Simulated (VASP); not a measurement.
# C2H4 on Si(100), buckled dimers, part 3 of 10

Wanted: the adsorption energy and geometry of C2H4 on Si(100), buckled dimers. The molecule starts over a dimer site, flat.

VASP 6.6.1, plane waves and PAW; the level of theory is named at each step.

So far. Step 2 (Surface relaxation): The run ended after 22 ionic steps, 1.102 eV below its first step, once the forces on the free atoms met EDIFFG = -0.03.

## (3) Vacuum level and density of states (continued)

Level of this step: PBE with D3(BJ); plane waves and PAW (Si, H) (VASP).

Valence density in the cb plane at fractional x = 0.000, with atoms of Si and H within 0.2 Å of it. It is the smooth field of the valence electrons, not physical close to the nuclei.

Values in units of 1e-1 e/Å³, 11 rows by 16 columns, each cell a mean:
```
0.0 0.0 0.0 0.0 0.0 0.0 0.3 4.8 3.6 2.5 0.6 0.4 1.4 4.2 2.8 1.0
0.0 0.0 0.0 0.0 0.0 0.0 0.4 8.9 3.9 1.0 0.4 1.0 2.8 4.8 2.0 0.3
0.0 0.0 0.0 0.0 0.0 0.0 0.2 2.1 1.1 0.3 0.3 1.8 1.6 2.9 1.1 0.1
0.0 0.0 0.0 0.0 0.0 0.0 0.4 7.5 3.1 0.7 0.4 1.2 2.8 4.5 1.6 0.2
0.0 0.0 0.0 0.0 0.0 0.0 0.4 6.2 4.5 2.2 0.6 0.4 1.7 4.6 2.9 0.8
0.0 0.0 0.0 0.0 0.0 0.0 0.3 3.1 1.5 2.9 0.7 0.3 1.2 3.0 1.7 1.6
0.0 0.0 0.0 0.0 0.0 0.0 0.4 8.2 5.0 1.8 0.5 0.8 2.6 4.7 3.0 1.2
0.0 0.0 0.0 0.0 0.0 0.0 0.3 4.9 2.1 0.5 0.4 2.1 2.4 4.0 1.4 0.5
0.0 0.0 0.0 0.0 0.0 0.0 0.3 3.2 1.5 0.4 0.4 2.3 1.7 3.6 1.2 0.4
0.0 0.0 0.0 0.0 0.0 0.0 0.4 9.2 4.8 1.4 0.5 1.0 3.1 4.8 2.8 1.0
0.0 0.0 0.0 0.0 0.0 0.0 0.3 3.6 2.2 2.8 0.7 0.3 1.4 3.2 1.9 1.6
```
Columns run along c (16.0 Å, from fractional 0.00 to 0.64 of the cell), rows up along b (7.7 Å). Atoms in or near the plane, at fractional coordinates: Si at (0.34, 0.00), Si at (0.34, 0.50), Si at (0.50, 0.25), Si at (0.51, 0.75), Si at (0.56, 0.01), Si at (0.56, 0.49), H at (0.30, 0.14), H at (0.30, 0.86), H at (0.30, 0.64), H at (0.30, 0.36).

The map of layer states is cut here 0.5 eV above the Fermi level, so it leaves out the states above that.

The vacuum level lies 5.14 eV above the highest filled level at the upper face; the two faces differ by 0.08 eV, the step that the slab's dipole of 0.026 e·Å makes.

VASP counts the dipole in electrons times Å, so a positive number points the physical dipole along −c.

The program found no field-free point at its default tolerance, but its printed level agrees with the flat part of the planar average.

## (4) The free molecule

This step: PBE with D3(BJ); plane waves and PAW (H, C) (VASP 6.6.1).

System of this step: H2C (C2H4). The cell holds 6 atoms: 4 H and 2 C. Cell: a = 13.000 Å, b = 14.500 Å, c = 12.000 Å, α = 90.0°, β = 90.0°, γ = 90.0°. Vacuum lies along a, b and c.

The adsorption energy needs the molecule on its own, relaxed in a large box with the same cutoff and functional.

Contents of INCAR:

```
SYSTEM = H2C
PREC = Normal
ENCUT = 400
EDIFF = 1E-05
NELM = 120
ISMEAR = 0
SIGMA = 0.01
LREAL = Auto
ALGO = Fast
GGA = PE
IVDW = 12
NBANDS = 12
LORBIT = 11
LWAVE = .FALSE.
LCHARG = .FALSE.
NCORE = 8
IBRION = 2
NSW = 40
ISIF = 2
EDIFFG = -0.03
POTIM = 0.4
MAXMIX = 40
ISYM = 0
```

Contents of POSCAR:

```
H2C
1.0
   13.0000000000      0.0000000000      0.0000000000
    0.0000000000     14.5000000000      0.0000000000
    0.0000000000      0.0000000000     12.0000000000
H C
4 2
Direct
    0.5709870800      0.5853582800      0.5000000000
    0.4290129200      0.5853582800      0.5000000000
    0.5709870800      0.4146417200      0.5000000000
    0.4290129200      0.4146417200      0.5000000000
    0.5000000000      0.5460331000      0.5000000000
    0.5000000000      0.4539669000      0.5000000000
```

Contents of KPOINTS:

```
Automatic mesh
0
Gamma
1 1 1
0 0 0
```

The projector-augmented-wave data sets are H and C (PBE family, release 64).

Started as:

```
$ mpirun -np 8 vasp_gam
```

The log of the run:

```text
[banner, memory and clock lines left out]
running    8 mpi-ranks, on    1 nodes
 distrk:  each k-point on    8 cores,    1 groups
 distr:  one band on    8 cores,    1 groups

 POSCAR found type information on POSCAR H C
 POSCAR found :  2 types and       6 ions
 [... a notice as in an earlier step ...]

|                                                                             |
|               ----> ADVICE to this user running VASP <----                  |
|                                                                             |
|     You have a (more or less) 'small supercell' and for smaller cells       |
|     it is recommended to use the reciprocal-space projection scheme!        |
|     The real-space optimization is not efficient for small cells and it     |
|     is also less accurate ...                                               |
|     Therefore, set LREAL=.FALSE. in the INCAR file.                         |
|                                                                             |

 LDA part: xc-table for (Slater+PW92), standard interpolation
 POSCAR, INCAR and KPOINTS ok, starting setup
 FFT: planning ... GRIDC
 FFT: planning ... GRID_SOFT
 FFT: planning ... GRID
 WAVECAR not read
 entering main loop
       N       E                     dE             d eps       ncg     rms          rms(c)
DAV:   1     0.355315929466E+02    0.35532E+02   -0.31452E+03    40   0.418E+02
DAV:   2    -0.286756343146E+02   -0.64207E+02   -0.64021E+02    40   0.112E+02
DAV:   3    -0.357759441991E+02   -0.71003E+01   -0.70757E+01    32   0.398E+01
DAV:   4    -0.361410489829E+02   -0.36510E+00   -0.36444E+00    32   0.875E+00
DAV:   5    -0.361485089387E+02   -0.74600E-02   -0.74598E-02    24   0.133E+00    0.986E+00
RMM:   6    -0.327848786278E+02    0.33636E+01   -0.48180E+00    24   0.114E+01    0.510E+00
RMM:   7    -0.320834245623E+02    0.70145E+00   -0.39836E+00    24   0.103E+01    0.233E+00
RMM:   8    -0.320474911981E+02    0.35933E-01   -0.91842E-01    24   0.505E+00    0.115E+00
RMM:   9    -0.319645303780E+02    0.82961E-01   -0.11281E-01    24   0.210E+00    0.484E-01
RMM:  10    -0.319596685857E+02    0.48618E-02   -0.14120E-01    24   0.186E+00    0.250E-01
RMM:  11    -0.319537220069E+02    0.59466E-02   -0.12108E-02    24   0.750E-01    0.111E-01
RMM:  12    -0.319594015037E+02   -0.56795E-02   -0.23439E-02    24   0.734E-01    0.215E-01
RMM:  13    -0.319624644910E+02   -0.30630E-02   -0.31270E-03    24   0.328E-01    0.123E-01
RMM:  14    -0.319644375896E+02   -0.19731E-02   -0.42036E-03    24   0.329E-01    0.238E-02
RMM:  15    -0.319675652057E+02   -0.31276E-02   -0.19781E-03    24   0.244E-01    0.401E-02
RMM:  16    -0.319683134481E+02   -0.74824E-03   -0.28880E-04    24   0.107E-01    0.449E-02
RMM:  17    -0.319685710661E+02   -0.25762E-03   -0.37053E-04    24   0.912E-02    0.650E-03
RMM:  18    -0.319687139403E+02   -0.14287E-03   -0.36631E-04    24   0.916E-02    0.249E-02
RMM:  19    -0.319687435878E+02   -0.29648E-04   -0.12619E-04    24   0.574E-02    0.179E-03
RMM:  20    -0.319687698900E+02   -0.26302E-04   -0.19560E-05    20   0.263E-02    0.214E-03
RMM:  21    -0.319687856613E+02   -0.15771E-04   -0.25187E-06    17   0.989E-03    0.948E-04
RMM:  22    -0.319687949506E+02   -0.92893E-05   -0.20816E-06    18   0.772E-03
   1 F= -.32032927E+02 E0= -.32032927E+02  d E =-.320329E+02
 curvature:   0.00 expect dE= 0.000E+00 dE for cont linesearch  0.000E+00
 trial: gam= 0.00000 g(F)=  0.192E-01 g(S)=  0.000E+00 ort = 0.000E+00 (trialstep = 0.100E+01)
 search vector abs. value=  0.192E-01
 bond charge predicted
       N       E                     dE             d eps       ncg     rms          rms(c)
DAV:   1    -0.319501059371E+02    0.18680E-01   -0.14309E+00    28   0.910E+00    0.426E-01
RMM:   2    -0.319473371822E+02    0.27688E-02   -0.29341E-02    24   0.116E+00    0.328E-01
RMM:   3    -0.319453600744E+02    0.19771E-02   -0.11706E-02    24   0.720E-01    0.134E-01
RMM:   4    -0.319478816081E+02   -0.25215E-02   -0.57148E-03    25   0.488E-01    0.868E-02
RMM:   5    -0.319484381820E+02   -0.55657E-03   -0.20227E-03    24   0.246E-01    0.245E-02
RMM:   6    -0.319486484582E+02   -0.21028E-03   -0.68644E-04    24   0.165E-01    0.522E-02
RMM:   7    -0.319486941190E+02   -0.45661E-04   -0.65208E-04    24   0.131E-01    0.142E-02
RMM:   8    -0.319487486783E+02   -0.54559E-04   -0.74240E-05    24   0.626E-02    0.147E-02
RMM:   9    -0.319487582291E+02   -0.95508E-05   -0.38135E-05    24   0.332E-02
   2 F= -.32012852E+02 E0= -.32012852E+02  d E =0.200750E-01
[...]
3 F= -.32035295E+02 E0= -.32035295E+02  d E =-.236795E-02
[...]
4 F= -.32036671E+02 E0= -.32036671E+02  d E =-.137609E-02
 trial-energy change:   -0.001376  1 .order   -0.001431   -0.003744    0.000882
 step:   0.6776(harm=  0.6874)  dis= 0.00416  next Energy=   -32.036761 (dE=-0.147E-02)
 bond charge predicted
       N       E                     dE             d eps       ncg     rms          rms(c)
DAV:   1    -0.319726972949E+02   -0.92384E-04   -0.39655E-03    32   0.484E-01    0.255E-02
RMM:   2    -0.319726992429E+02   -0.19479E-05   -0.54219E-05    24   0.577E-02
   5 F= -.32036776E+02 E0= -.32036776E+02  d E =-.148043E-02
 curvature:  -0.42 expect dE=-0.259E-05 dE for cont linesearch -0.520E-06
 trial: gam= 0.00000 g(F)=  0.610E-05 g(S)=  0.000E+00 ort =-0.818E-04 (trialstep = 0.815E+00)
 search vector abs. value=  0.610E-05
 reached required accuracy - stopping structural energy minimisation
```

Elapsed: 16 s, on 8 MPI ranks of Intel Xeon Platinum 8259CL at 2.50GHz (Skylake/Cascade Lake), shared host; peak memory 1.6 GiB.

Parts of OUTCAR (step 4):

```text
 Found      1 irreducible k-points:

   k-points           NKPTS =      1   k-points in BZ     NKDIM =      1   number of bands    NBANDS=     12

   dimension x,y,z NGX =    64 NGY =   72 NGZ =   60
   dimension x,y,z NGXF=   128 NGYF=  144 NGZF=  120

   ENCUT  =  400.0 eV  29.40 Ry    5.42 a.u.  21.20 23.65 19.57*2*pi/ulx,y,z

   NELECT =      12.0000    total number of electrons

 Edisp (eV)   -0.06406

 E-fermi :  -6.6189

 k-point     1 :       0.0000    0.0000    0.0000
  band No.  band energies     occupation
    ...
      2     -14.1219      2.00000
      3     -11.3442      2.00000
      4     -10.0826      2.00000
      5      -8.3995      2.00000
      6      -6.6809      2.00000
      7      -1.0058      0.00000
      8      -0.3563      0.00000
      9       0.2600      0.00000
     10       0.3840      0.00000
     11       0.4448      0.00000
    ...

 Edisp (eV)   -0.06408

  Total      -0.47353    -0.44799    -0.53588     0.00000     0.00000    -0.00000
  in kB      -0.33540    -0.31731    -0.37957     0.00000     0.00000    -0.00000
  external pressure =       -0.34 kB  Pullay stress =        0.00 kB

  energy-cutoff  :      400.00
  volume of cell :     2262.00
      direct lattice vectors                 reciprocal lattice vectors
    13.000000000  0.000000000  0.000000000     0.076923077  0.000000000  0.000000000
     0.000000000 14.500000000  0.000000000     0.000000000  0.068965517  0.000000000
     0.000000000  0.000000000 12.000000000     0.000000000  0.000000000  0.083333333

 POSITION                                       TOTAL-FORCE (eV/Angst)
 -----------------------------------------------------------------------------------
      7.42908      8.49090      6.00000         0.000270     -0.002751      0.000016
      5.57092      8.49090      6.00000        -0.000266     -0.002753      0.000016
      7.42908      6.00910      6.00000         0.000299      0.002727      0.000017
      5.57092      6.00910      6.00000        -0.000303      0.002726      0.000016
      6.50000      7.91655      6.00000        -0.000004     -0.007966     -0.000033
      6.50000      6.58345      6.00000         0.000003      0.008017     -0.000031
 -----------------------------------------------------------------------------------
    total drift:                                0.000001      0.000006     -0.000102

  FREE ENERGIE OF THE ION-ELECTRON SYSTEM (eV)
  ---------------------------------------------------
  free  energy   TOTEN  =       -32.0367755074 eV

  energy  without entropy=      -32.0367755074  energy(sigma->0) =      -32.03677551

 total charge
# of ion       s       p       d       tot
------------------------------------------
    1        0.645   0.043   0.000   0.688
    2        0.645   0.043   0.000   0.688
    3        0.645   0.043   0.000   0.688
    4        0.645   0.043   0.000   0.688
    5        0.874   1.755   0.000   2.628
    6        0.874   1.755   0.000   2.628
--------------------------------------------------
tot          4.328   3.682   0.000   8.010

[... 1 part as in an earlier step ...]

[... 3 further parts left out ...]
```

Relaxation path:

```csv
step,energy less that of the first step (eV),largest force (eV/Å)
1,0.0000,0.3478
2,0.0201,1.8302
3,-0.0024,0.1733
4,-0.0037,0.0454
5,-0.0038,0.0080
```

Final coordinates:

```xyz
6
Lattice="13.0000 0.0000 0.0000 0.0000 14.5000 0.0000 0.0000 0.0000 12.0000" Properties=species:S:1:pos:R:3
H     7.4291    8.4909    6.0000
H     5.5709    8.4909    6.0000
H     7.4291    6.0091    6.0000
H     5.5709    6.0091    6.0000
C     6.5000    7.9165    6.0000
C     6.5000    6.5834    6.0000
```

Numbers from this step:

- electronic cycles: 44
- electrons: 12
- free energy (TOTEN): -32.04 eV
- gap between the highest filled and lowest empty level: 5.675 eV

The run ended after 5 ionic steps, 0.004 eV below its first step, once the forces on the free atoms met EDIFFG = -0.03.

Energy at zero smearing: -32.03678 eV.

(Continued in part 4 of 10.)

[Lines on the potential files, build, host, timing and source positions are cut from VASP's logs without a mark.]

[Logs are printed without paths, hosts, clocks, repeated set-up lines and the standing remarks that a program may print on its own settings, such as how far it seeks lower states.]

[Hosts, paths, dates, database ids (printed as entryN), source tags and the programs' standing remarks are cut or masked in the printed files.]

[Runs that stopped without an error message from VASP are left out.]

[In band tables of VASP the shares of atoms and orbitals are scaled to a sum of 1 inside the atoms' spheres.]
